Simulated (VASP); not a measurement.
Given:

```yaml
crystal:
  lattice:
    - [2.56722, 1.48219, 4.62967]
    - [-2.56722, 1.48219, 4.62967]
    - [0.00000, -2.96437, 4.62967]
  atoms:
    - { symbol: Li, position: [0.28107, 0.28107, 0.28107] }
    - { symbol: Li, position: [0.78107, 0.78107, 0.78107] }
    - { symbol: Nb, position: [0.99913, 0.99913, 0.99913] }
    - { symbol: Nb, position: [0.49913, 0.49913, 0.49913] }
    - { symbol: O, position: [0.10654, 0.36167, 0.71869] }
    - { symbol: O, position: [0.71869, 0.10654, 0.36167] }
    - { symbol: O, position: [0.36167, 0.71869, 0.10654] }
    - { symbol: O, position: [0.21869, 0.86167, 0.60654] }
    - { symbol: O, position: [0.86167, 0.60654, 0.21869] }
    - { symbol: O, position: [0.60654, 0.21869, 0.86167] }
```

Calculation: r2SCAN meta-GGA, VASP's PBE PAW potentials (set 64) (plane waves; VASP). Run with 520 eV cut-off, 6×6×6 Γ-centred mesh, tetrahedra with Blöchl corrections, potentials Li_sv Nb_sv O.

Tabulate the total density of states (states/eV per cell) against energy (eV; zero at the valence-band maximum or, without a gap, the Fermi level).

```
E (eV) | DOS (states/eV)
    -9.89 |  0.00
    -9.55 |  0.00
    -9.32 |  0.00
    -8.97 |  0.00
    -8.74 |  0.00
    -8.40 |  0.00
    -8.17 |  0.00
    -7.83 |  0.00
    -7.60 |  0.00
    -7.25 |  0.00
    -6.91 |  0.00
    -6.68 |  0.00
    -6.34 |  0.00
    -6.11 |  0.00
    -5.77 |  0.00
    -5.54 |  0.00
    -5.19 |  0.00
    -4.85 |  0.00
    -4.62 | ################ 6.46
    -4.28 | ################ 6.71
    -4.05 | ################# 7.13
    -3.70 | ################ 6.62
    -3.47 | ############# 5.23
    -3.13 | ################### 7.69
    -2.90 | ############### 6.31
    -2.56 | ################## 7.21
    -2.21 | ################ 6.76
    -1.98 | ############ 5.03
    -1.64 | ########### 4.64
    -1.41 | ####################### 9.62
    -1.07 | ###################### 9.09
    -0.84 | ########################## 10.7
    -0.49 | ############################## 12.4
    -0.27 | ######################### 10.3
     0.08 |  0.00
     0.42 |  0.00
     0.65 |  0.00
     0.99 |  0.00
     1.22 |  0.00
     1.57 |  0.00
     1.80 |  0.00
     2.14 |  0.00
     2.37 |  0.00
     2.71 |  0.00
     3.06 |  0.00
     3.29 |  0.00
     3.63 |  0.00
     3.86 |  0.00
     4.20 | ################ 6.69
     4.43 | ################# 7.01
     4.78 | ####### 2.94
     5.12 | ##################### 8.76
     5.35 | ########### 4.37
     5.69 | ########################### 11.0
     5.92 | ### 1.16
```
The run held only 40 bands, so the table stops at the top of the highest one; higher conduction bands weren't computed.
Within 2 eV below the valence-band maximum the largest weight inside VASP's projection spheres is O p.

The structure comes from a measured LiNbO3 entry (R3c) of the Crystallography Open Database, whose conditions weren't checked. It was relaxed first.
